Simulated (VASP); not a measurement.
Calculation: PBEsol GGA, VASP's PBE PAW potentials (set 64) (plane waves; VASP).

The input files of a VASP run:

**INCAR**
```
SYSTEM = ZnS
PREC = Accurate
ENCUT = 400
EDIFF = 1E-7
NELM = 100
ALGO = Normal
LREAL = .FALSE.
LASPH = .TRUE.
ISMEAR = 0
SIGMA = 0.01
GGA = PS
LMAXMIX = 4
LWAVE = .FALSE.
LCHARG = .FALSE.
LCALCPOL = .TRUE.
DIPOL = 0.123 0.137 0.151
ISIF = 2
```

File KPOINTS:
```
kpoints
0
Gamma
  8 8 4
```

**POSCAR**
```
ZnS
1
    3.7833463437     0.0000000000     0.0000000000
   -1.8916731719     3.2764735718     0.0000000000
    0.0000000000     0.0000000000     6.1989690584
Zn S
2 2
Direct
  0.3333330000   0.6666670000   0.0002316709
  0.6666670000   0.3333330000   0.5002316709
  0.3333330000   0.6666670000   0.3747683291
  0.6666670000   0.3333330000   0.8747683291
```

POTCAR, in this order: Zn S (PBE.64 set). Program: vasp_std.

The resulting files:

File OSZICAR:
```
       N       E                     dE             d eps       ncg     rms          rms(c)
DAV:   1     0.211237437165E+03    0.21124E+03   -0.15172E+04  1320   0.166E+03
DAV:   2     0.281530040780E+01   -0.20842E+03   -0.20329E+03  1412   0.339E+02
DAV:   3    -0.155930477822E+02   -0.18408E+02   -0.18340E+02  1602   0.108E+02
DAV:   4    -0.159725571397E+02   -0.37951E+00   -0.37925E+00  1560   0.162E+01
DAV:   5    -0.159800383202E+02   -0.74812E-02   -0.74806E-02  1622   0.222E+00    0.103E+01
DAV:   6    -0.151486673840E+02    0.83137E+00   -0.21863E+00  1834   0.476E+01    0.784E+00
DAV:   7    -0.151863426152E+02   -0.37675E-01   -0.20188E+00  1374   0.835E+00    0.328E+00
DAV:   8    -0.151638834241E+02    0.22459E-01   -0.10059E-01  1834   0.454E+00    0.107E+00
DAV:   9    -0.151632824438E+02    0.60098E-03   -0.25048E-02  1836   0.268E+00    0.264E-01
DAV:  10    -0.151633978405E+02   -0.11540E-03   -0.12325E-03  1530   0.410E-01    0.195E-01
DAV:  11    -0.151635149060E+02   -0.11707E-03   -0.19170E-04  1560   0.204E-01    0.601E-02
DAV:  12    -0.151635225697E+02   -0.76637E-05   -0.54001E-05  1596   0.861E-02    0.242E-02
DAV:  13    -0.151635236531E+02   -0.10834E-05   -0.37236E-06  1542   0.181E-02    0.116E-02
DAV:  14    -0.151635245129E+02   -0.85974E-06   -0.20494E-06  1778   0.274E-02    0.429E-03
DAV:  15    -0.151635242859E+02    0.22699E-06   -0.57779E-07  1586   0.153E-02    0.203E-03
DAV:  16    -0.151635242746E+02    0.11268E-07   -0.10649E-07   870   0.213E-03
   1 F= -.15163524E+02 E0= -.15163524E+02  d E =-.380195E-30
```

### OUTCAR
```
------------------------ aborting loop because EDIFF is reached ----------------------------------------
  FORCE on cell =-STRESS in cart. coord.  units (eV):
  Direction    XX          YY          ZZ          XY          YZ          ZX
  --------------------------------------------------------------------------------------
  Total       -0.0278504     -0.0278504      0.0504698      0.0000000     -0.0000000      0.0000000
  in kB       -0.5806843     -0.5806841      1.0523008      0.0000000     -0.0000000      0.0000000
  external PRESSURE =      -0.0363559 kB  Pullay stress =       0.0000000 kB
  volume of cell :       76.84
      direct lattice vectors                 reciprocal lattice vectors
     3.783346344  0.000000000  0.000000000     0.264316272  0.152603093  0.000000000
    -1.891673172  3.276473572  0.000000000     0.000000000  0.305206185  0.000000000
     0.000000000  0.000000000  6.198969058     0.000000000  0.000000000  0.161317147
 POSITION                                       TOTAL-FORCE (eV/Angst)
 -----------------------------------------------------------------------------------
     -0.00000      2.18432      0.00144         0.000000     -0.000000      0.002193
      1.89168      1.09216      3.10092        -0.000000      0.000000      0.002193
     -0.00000      2.18432      2.32318         0.000000      0.000000     -0.002193
      1.89168      1.09216      5.42266        -0.000000      0.000000     -0.002193
 -----------------------------------------------------------------------------------
    total drift:                               -0.001035      0.000597     -0.001711
  FREE ENERGIE OF THE ION-ELECTRON SYSTEM (eV)
  ---------------------------------------------------
  free  energy   TOTEN  =       -15.1635242746 eV

  energy  without entropy=      -15.1635242746  energy(sigma->0) =      -15.16352427

            Ionic dipole moment: p[ion]=(    -7.42293   -16.15957    12.81191 ) |e| Angst

 Total electronic dipole moment: p[elc]=(    -0.00001    -0.00000     6.16740 ) |e| Angst
```
(Selected blocks of OUTCAR.)

File OUTCAR:
```
 val. band max:        2.2833140794   @ k =   0.0000   0.0000   0.0000

 cond. band min:       4.4520101284   @ k =   0.0000   0.0000   0.0000


 Fermi energy:         2.3607755787

 k-point     1 :       0.0000    0.0000    0.0000
  band No.  band energies     occupation
      1     -11.0879      2.00000
      2     -10.0861      2.00000
      3      -4.2013      2.00000
      4      -4.1865      2.00000
      5      -4.1865      2.00000
      6      -4.1011      2.00000
      7      -4.1011      2.00000
      8      -3.7182      2.00000
      9      -3.7182      2.00000
     10      -3.6340      2.00000
     11      -3.6340      2.00000
     12      -3.4905      2.00000
     13      -3.2663      2.00000
     14       1.3408      2.00000
     15       1.3408      2.00000
     16       2.2033      2.00000
     17       2.2833      2.00000
     18       2.2833      2.00000
     19       4.4520      0.00000
     20       5.2973      0.00000
     21       8.4805      0.00000
     22       8.4805      0.00000

 k-point     2 :       0.1250    0.0000    0.0000
  band No.  band energies     occupation
      1     -10.9770      2.00000
      2     -10.0243      2.00000
      3      -4.2013      2.00000
      4      -4.1753      2.00000
      5      -4.1649      2.00000
      6      -4.0904      2.00000
      7      -4.0692      2.00000
      8      -3.7340      2.00000
      9      -3.7190      2.00000
     10      -3.7045      2.00000
     11      -3.6288      2.00000
     12      -3.4274      2.00000
     13      -3.1128      2.00000
     14       0.5248      2.00000
     15       1.0876      2.00000
     16       1.3862      2.00000
     17       2.0582      2.00000
     18       2.1455      2.00000
     19       5.2514      0.00000
     20       6.0057      0.00000
     21       8.0475      0.00000
     22       8.7846      0.00000

 k-point     3 :       0.2500    0.0000    0.0000
  band No.  band energies     occupation
      1     -10.6787      2.00000
...
```

The structure comes from a computed database's ZnS entry (P6_3mc); how it stands against other phases isn't given here. It was relaxed first.
